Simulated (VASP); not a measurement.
Method: revPBE GGA, VASP's PBE PAW potentials (set 64) (plane waves; VASP).

VASP ran on this input.

File POSCAR:
```
Na2S
1
    0.0000000000     3.3335291572     3.3335291572
    3.3335291572     0.0000000000     3.3335291572
    3.3335291572     3.3335291572     0.0000000000
Na S
2 1
Direct
  0.2500000000   0.2500000000   0.2500000000
  0.7500000000   0.7500000000   0.7500000000
  0.0000000000   0.0000000000   0.0000000000
```

INCAR:
```
# general
SYSTEM=Na2S
PREC  =Accurate
ENCUT =520
LREAL =F
LASPH =T

# electronic loop
EDIFF =1E-6
NELM  =100
ALGO  =Normal

# smearing
ISMEAR=0
SIGMA =0.05

# functional
GGA   =RE

# ions
IBRION=2
NSW   =60
ISIF  =3
EDIFFG=-0.02

# output
LWAVE =F
LCHARG=F
```

### KPOINTS
```
kpoints
0
gamma
5 5 5
```

POTCAR, in this order: Na_pv S (PBE.64 set). Program: vasp_std.

Output of the run:

File OSZICAR:
```
       N       E                     dE             d eps       ncg     rms          rms(c)
DAV:   1     0.135436344247E+03    0.13544E+03   -0.10439E+04   280   0.144E+03
DAV:   2     0.130716037483E+01   -0.13413E+03   -0.13143E+03   292   0.352E+02
DAV:   3    -0.101275666665E+02   -0.11435E+02   -0.11371E+02   358   0.996E+01
DAV:   4    -0.103301739862E+02   -0.20261E+00   -0.20243E+00   310   0.143E+01
DAV:   5    -0.103350305004E+02   -0.48565E-02   -0.48563E-02   372   0.228E+00    0.402E+00
DAV:   6    -0.948733766840E+01    0.84769E+00   -0.18484E+00   296   0.618E+00    0.338E+00
DAV:   7    -0.944119327432E+01    0.46144E-01   -0.26694E-01   310   0.263E+00    0.219E+00
DAV:   8    -0.946193677645E+01   -0.20744E-01   -0.27355E-02   286   0.144E+00    0.611E-01
DAV:   9    -0.946252892738E+01   -0.59215E-03   -0.18133E-03   346   0.314E-01    0.338E-01
DAV:  10    -0.946609880167E+01   -0.35699E-02   -0.56577E-03   280   0.407E-01    0.945E-02
DAV:  11    -0.946636072818E+01   -0.26193E-03   -0.57324E-04   292   0.165E-01    0.782E-02
DAV:  12    -0.946638370323E+01   -0.22975E-04   -0.12764E-04   286   0.643E-02    0.239E-02
DAV:  13    -0.946638253646E+01    0.11668E-05   -0.21392E-05   316   0.222E-02    0.115E-02
DAV:  14    -0.946638367674E+01   -0.11403E-05   -0.40156E-06   286   0.115E-02    0.510E-03
DAV:  15    -0.946638390323E+01   -0.22649E-06   -0.68735E-07   270   0.381E-03
   1 F= -.94663839E+01 E0= -.94663839E+01  d E =-.946638E+01
```

### OUTCAR
```
------------------------ aborting loop because EDIFF is reached ----------------------------------------
  FORCE on cell =-STRESS in cart. coord.  units (eV):
  Direction    XX          YY          ZZ          XY          YZ          ZX
  --------------------------------------------------------------------------------------
  Total       -0.0116621     -0.0116621     -0.0116621      0.0000000      0.0000000     -0.0000000
  in kB       -0.2522002     -0.2522002     -0.2522002      0.0000000      0.0000000     -0.0000000
  external PRESSURE =      -0.2522002 kB  Pullay stress =       0.0000000 kB
  volume of cell :       74.09
      direct lattice vectors                 reciprocal lattice vectors
     0.000000000  3.333529157  3.333529157    -0.149991188  0.149991188  0.149991188
     3.333529157  0.000000000  3.333529157     0.149991188 -0.149991188  0.149991188
     3.333529157  3.333529157  0.000000000     0.149991188  0.149991188 -0.149991188
 POSITION                                       TOTAL-FORCE (eV/Angst)
 -----------------------------------------------------------------------------------
      1.66676      1.66676      1.66676         0.000000      0.000000      0.000000
      5.00029      5.00029      5.00029        -0.000000     -0.000000     -0.000000
      0.00000      0.00000      0.00000        -0.000000     -0.000000     -0.000000
 -----------------------------------------------------------------------------------
    total drift:                                0.000000      0.000000      0.000000
  FREE ENERGIE OF THE ION-ELECTRON SYSTEM (eV)
  ---------------------------------------------------
  free  energy   TOTEN  =        -9.4663839032 eV

  energy  without entropy=       -9.4663839032  energy(sigma->0) =       -9.46638390

 reached required accuracy - stopping structural energy minimisation
```
(Selected blocks of OUTCAR.)

File OUTCAR:
```
 val. band max:        0.0775882398   @ k =   0.0000   0.0000   0.0000

 cond. band min:       2.5661073394   @ k =   0.0000   0.0000   0.0000


 Fermi energy:         0.3597625761

 k-point     1 :       0.0000    0.0000    0.0000
  band No.  band energies     occupation
      1     -22.3235      2.00000
      2     -22.3235      2.00000
      3     -22.3235      2.00000
      4     -22.2802      2.00000
      5     -22.2802      2.00000
      6     -22.2802      2.00000
      7      -9.9742      2.00000
      8       0.0776      2.00000
      9       0.0776      2.00000
     10       0.0776      2.00000
     11       2.5661      0.00000
     12       7.7431      0.00000
     13       7.7431      0.00000
     14       7.7431      0.00000

 k-point     2 :       0.2000    0.0000    0.0000
  band No.  band energies     occupation
      1     -22.3207      2.00000
      2     -22.3196      2.00000
      3     -22.3196      2.00000
      4     -22.2861      2.00000
      5     -22.2845      2.00000
      6     -22.2845      2.00000
      7      -9.9051      2.00000
      8      -0.6079      2.00000
      9       0.0326      2.00000
     10       0.0326      2.00000
     11       3.5106      0.00000
     12       7.2322      0.00000
     13       7.8087      0.00000
     14       7.8088      0.00000

 k-point     3 :       0.4000    0.0000    0.0000
  band No.  band energies     occupation
      1     -22.3125      2.00000
      2     -22.3092      2.00000
      3     -22.3092      2.00000
      4     -22.2992      2.00000
      5     -22.2957      2.00000
      6     -22.2957      2.00000
      7      -9.7890      2.00000
      8      -1.3240      2.00000
      9      -0.0364      2.00000
     10      -0.0364      2.00000
     11       4.6360      0.00000
     12       6.5635      0.00000
     13       7.2970      0.00000
     14       7.2970      0.00000

 k-point     4 :       0.2000    0.2000    0.0000
  band No.  band energies     occupation
...
```

The compound is Na2S in the antifluorite structure. It was relaxed first, which changed the volume by +6 %. The start is the result of an earlier pass.
